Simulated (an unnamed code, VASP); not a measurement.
# TiS2 (1T-TiS2 monolayer) in two plane-wave programs, part 2 of 2

Wanted: the spread between two codes on one cell, functional and k mesh. Of the first pair: The structure shown is the start of the unnamed-code relaxation below; VASP solves that cell, so the two are compared at the walk's first step.

VASP 6.6.1 and the unnamed code.

So far: Starting point; the unnamed code: relaxation, PBEsol with D3(BJ); VASP: single point, PBEsol with D3(BJ), start cell, pair 1.

**3. VASP: single point, PBEsol with D3(BJ), start cell, pair 1 (continued)**

Level of this step: PBEsol with D3(BJ), no spin polarisation; plane waves and PAW (S, Ti_sv) (VASP).

Numbers of over 12 decimals in the logs are rounded to 6 here.

OUTCAR, selected parts (step 3):

```text
ion  position               nearest neighbor table
   1  0.667  0.333  0.458-   3 2.51   3 2.51   3 2.51
   2  0.333  0.667  0.542-   3 2.51   3 2.51   3 2.51
   3  0.000  0.000  0.500-   1 2.51   1 2.51   2 2.51   1 2.51   2 2.51   2 2.51

  LATTYP: Found a hexagonal cell.
 ALAT       =     3.4100000000
 C/A-ratio  =    10.9131621701

 Subroutine GETGRP returns: Found 12 space group operations
 (whereof 12 operations were pure point group operations)

The static configuration has the point symmetry D_3d.

 Found     19 irreducible k-points:

   k-points           NKPTS =     19   k-points in BZ     NKDIM =     19   number of bands    NBANDS=     18

   dimension x,y,z NGX =    24 NGY =   24 NGZ =  250
   dimension x,y,z NGXF=    48 NGYF=   48 NGZF=  500

   ENCUT  =  400.0 eV  29.40 Ry    5.42 a.u.   5.56  5.56 60.69*2*pi/ulx,y,z

   NELECT =      24.0000    total number of electrons

 k-points in reciprocal lattice and weights: Automatic mesh
   0.00000000  0.00000000  0.00000000       0.007
   0.08333333 -0.00000000  0.00000000       0.042
   0.16666667 -0.00000000  0.00000000       0.042
   0.25000000  0.00000000  0.00000000       0.042
   0.33333333  0.00000000  0.00000000       0.042
   0.41666667  0.00000000  0.00000000       0.042
   0.50000000  0.00000000  0.00000000       0.021
   0.08333333  0.08333333  0.00000000       0.042
   0.16666667  0.08333333  0.00000000       0.083
[...]
0.33333333  0.25000000  0.00000000       0.083
   0.33333333  0.33333333  0.00000000       0.014

 dipolmoment           0.000000      0.000000      0.000004 electrons x Angstroem

 average (electrostatic) potential at core
       1 -95.2061       2 -95.2061       3 -85.7554

 E-fermi :  -4.2227

 k-point     1 :       0.0000    0.0000    0.0000
  band No.  band energies     occupation
    ...
      6     -16.4034      2.00000
      7      -8.5658      2.00000
      8      -6.2457      2.00000
      9      -6.2457      2.00000
     10      -5.7220      2.00000
     11      -3.9034      0.00336
     12      -3.9034      0.00336
     13      -3.5779      0.00001
     14      -3.5779      0.00001
     15      -3.3620      0.00000
    ...

 k-point     2 :       0.0833   -0.0000    0.0000
  band No.  band energies     occupation
    ...
      8      -6.5932      2.00000
      9      -6.2265      2.00000
     10      -5.4661      2.00000
     11      -4.6070      1.99908
     12      -4.2801      1.51819
     13      -3.5139      0.00000
     14      -3.2307      0.00000
     15      -3.1076      0.00000
     16      -1.1914      0.00000
     17      -0.9870      0.00000
    ...

 k-point     3 :       0.1667   -0.0000    0.0000
  band No.  band energies     occupation
    ...
      8      -7.1043      2.00000
      9      -6.1908      2.00000
     10      -5.7215      2.00000
     11      -5.2616      2.00000
     12      -4.7192      1.99990
     13      -3.6350      0.00002
     14      -2.8814      0.00000
     15      -2.8147      0.00000
     16      -1.5311      0.00000
     17      -1.0611      0.00000
    ...

 Edisp (eV)   -0.60142

  Total      -3.82083    -3.82083    -5.50172     0.00000     0.00000     0.00000
  in kB     -16.33518   -16.33519   -23.52150     0.00000     0.00000     0.00000
  external pressure =      -18.73 kB  Pullay stress =        0.00 kB

  energy-cutoff  :      400.00
  volume of cell :      374.75
      direct lattice vectors                 reciprocal lattice vectors
     3.410000000  0.000000000  0.000000000     0.293255132  0.169310908  0.000000000
    -1.705000000  2.953147000  0.000000000     0.000000000  0.338621816  0.000000000
     0.000000000  0.000000000 37.213883000     0.000000000  0.000000000  0.026871692

 POSITION                                       TOTAL-FORCE (eV/Angst)
 -----------------------------------------------------------------------------------
      1.70500      0.98438     17.05000         0.000000      0.000000      1.740738
      0.00000      1.96876     20.16388        -0.000000      0.000000     -1.740738
      0.00000      0.00000     18.60694         0.000000      0.000000      0.000000
 -----------------------------------------------------------------------------------
    total drift:                               -0.000000      0.000511      0.001335

  FREE ENERGIE OF THE ION-ELECTRON SYSTEM (eV)
  ---------------------------------------------------
  free  energy   TOTEN  =       -21.3779686218 eV

  energy  without entropy=      -21.3710433744  energy(sigma->0) =      -21.37450600

 vacuum level on the upper side and lower side of the slab         1.721         1.721

 total charge
# of ion       s       p       d       tot
------------------------------------------
    1        1.354   2.298   0.000   3.652
    2        1.354   2.298   0.000   3.652
    3        2.174   6.158   1.739  10.071
--------------------------------------------------
tot          4.883  10.754   1.739  17.376

[... 3 further parts left out ...]
```

This run has no spin polarisation, so a moment on Ti, if there is one, isn't seen.

**4. Side by side**

Known differences besides the potentials themselves: the unnamed code cuts the interaction across the vacuum, VASP repeats the sheet with a dipole correction (LDIPOL); the cutoff is 420 eV in the unnamed code and 400 eV in VASP; the unnamed code makes its cores anew for this functional, VASP keeps those of its PBE data sets. Total energies have different zeros and are not compared.

Forces (eV/Å; atoms numbered as in POSCAR):

```csv
atom,"unnamed code x, y, z","VASP x, y, z"
S1,"0.000, 0.000, 1.761","0.000, 0.000, 1.741"
S2,"0.000, 0.000, -1.761","0.000, 0.000, -1.741"
Ti3,"0.000, 0.000, 0.000","0.000, 0.000, 0.000"
```

The forces differ by 9.5 meV/Å r.m.s., which is 1.2 % of the r.m.s. force of 0.821 eV/Å (both taken over all components). Where the cell holds vacuum, a pressure given here is an average over it and none of the material.

**5. The unnamed code: relaxation, PBEsol with D3(BJ)**

This run makes the geometry at which the two programs are then compared.

The structure compared here is the end of the unnamed-code relaxation.

This is the run of step 2 again, met here at its other cell.

**6. VASP: single point, PBEsol with D3(BJ), relaxed cell, pair 2**

The same cell, functional, mesh and smearing now go to VASP, with its own data sets.

INCAR reads:

```
SYSTEM = TiS2
PREC = Accurate
ENCUT = 400
EDIFF = 1E-06
NELM = 120
ISMEAR = -1
SIGMA = 0.05
LREAL = .FALSE.
ALGO = Normal
GGA = PS
IVDW = 12
NBANDS = 18
LASPH = .TRUE.
LORBIT = 11
LWAVE = .FALSE.
LCHARG = .FALSE.
ISIF = 2
LDIPOL = .TRUE.
IDIPOL = 3
DIPOL = 0.5 0.5 0.5
LVHAR = .TRUE.
GGA_COMPAT = .FALSE.
NELMDL = -8
```

POSCAR reads:

```
TiS2
1.0
    3.3198933209      0.0000000000      0.0000000000
   -1.6599466605      2.8751119538      0.0000000000
    0.0000000000      0.0000000000     37.2138828937
S Ti
2 1
Direct
    0.6666666667      0.3333333333      0.4614937985
    0.3333333333      0.6666666667      0.5385062015
    0.0000000000      0.0000000000      0.5000000000
```

KPOINTS reads:

```
Automatic mesh
0
Gamma
12 12 1
0 0 0
```

The projector-augmented-wave data sets are S and Ti_sv (PBE family, release 64).

Started as:

```console
> mpirun -np 1 vasp_std
```

Output:

```text
[banner, memory and clock lines left out]
running    1 mpi-ranks, on    1 nodes
[...]
[... a notice as in an earlier step ...]

 LDA part: xc-table for (Slater+PW92), standard interpolation
 POSCAR, INCAR and KPOINTS ok, starting setup
[...]
entering main loop
       N       E                     dE             d eps       ncg     rms          rms(c)
DAV:   1     0.163727184092E+03    0.16373E+03   -0.94720E+03   860   0.799E+02
DAV:   2     0.157683402747E+01   -0.16215E+03   -0.15593E+03   962   0.225E+02
DAV:   3    -0.235696945658E+02   -0.25147E+02   -0.24994E+02  1220   0.837E+01
DAV:   4    -0.245203930882E+02   -0.95070E+00   -0.94886E+00   948   0.160E+01
[...]
DAV:  26    -0.210646315399E+02   -0.52452E-05   -0.12810E-07   602   0.115E-03    0.742E-04
DAV:  27    -0.210646343260E+02   -0.27861E-05   -0.96551E-08   560   0.196E-03    0.438E-04
DAV:  28    -0.210646352572E+02   -0.93118E-06   -0.18158E-08   490   0.774E-04
   1 F= -.21711339E+02 E0= -.21709248E+02  d E =-.418230E-02
```

From OUTCAR (step 6):

```text
 Edisp (eV)   -0.64670

  Total      -0.05083    -0.05083    -0.03360     0.00000    -0.00000    -0.00000
  in kB      -0.22928    -0.22928    -0.15155     0.00000    -0.00000    -0.00000
  external pressure =       -0.20 kB  Pullay stress =        0.00 kB

 POSITION                                       TOTAL-FORCE (eV/Angst)
 -----------------------------------------------------------------------------------
      1.65995      0.95837     17.17398         0.000000     -0.000000     -0.022297
     -0.00000      1.91674     20.03991        -0.000000      0.000000      0.022297
      0.00000      0.00000     18.60694        -0.000000     -0.000000      0.000000
 -----------------------------------------------------------------------------------
    total drift:                                0.000000      0.000000      0.000000

  FREE ENERGIE OF THE ION-ELECTRON SYSTEM (eV)
  ---------------------------------------------------
  free  energy   TOTEN  =       -21.7113386858 eV

  energy  without entropy=      -21.7071563808  energy(sigma->0) =      -21.70924753

[... 1 part as in an earlier step ...]

[... 2 further parts left out ...]
[key lines of the parts left out:]
E-fermi :  -3.9928
```

**7. Comparison**

The largest component of a force difference here is 22 meV/Å. Where the cell holds vacuum, a pressure given here is an average over it and none of the material.

**8. What came out**

- r.m.s. force difference (single point, PBEsol with D3(BJ), start cell, pair 1): 1.2 % of the r.m.s. force
- r.m.s. force difference (single point, PBEsol with D3(BJ), relaxed cell, pair 2): 11 meV/Å

In words: The r.m.s. force difference is 11 meV/Å (single point, PBEsol with D3(BJ), relaxed cell, pair 2), within the 12 meV/Å picked in this series as the mark of a large difference. Such differences can come from data sets, numerical settings and the points named under the comparisons, not from the functional's error against experiment.

[Lines on the potential files, build, host, timing and source positions are cut from VASP's logs without a mark.]

[Logs are printed without paths, hosts, clocks, repeated set-up lines and the standing remarks that a program may print on its own settings, such as how far it seeks lower states.]

[Hosts, paths, dates, database ids (printed as entryN), source tags and the programs' standing remarks are cut or masked in the printed files.]

[VASP runs that did not converge can be left out without a line of their own.]
